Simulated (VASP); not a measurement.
Here is the system:

```
BaTe
1.0
    5.01260     0.00000     0.00000
    0.00000     7.08889     0.00000
    0.00000     0.00000    25.21567
Ba Te
4 4
Direct
  0.00000   0.00000   0.35934
  0.50000   0.50000   0.44417
  0.00000   0.00000   0.55583
  0.50000   0.50000   0.64066
  0.50000   0.00000   0.44917
  0.00000   0.50000   0.35165
  0.50000   0.00000   0.64835
  0.00000   0.50000   0.55083
```

Computed with PBE GGA, VASP's PBE PAW potentials (set 64) (plane waves; VASP 6.6.1). Run with PREC = Normal, 400 eV cut-off, 4×3×1 Γ-centred mesh, Gaussian smearing of 0.050 eV, potentials Ba_sv Te.

Question: What does the run give for the energy per atom (σ→0)?

Answer: 
| Quantity | Value |
|---|---|
| energy per atom (σ→0) | -390.5 kJ/mol-atom |

The absolute energy has meaning only against runs of the same code, potentials and settings.

The cell is a thin slab with vacuum, built from BaTe (rock salt): (110) face.
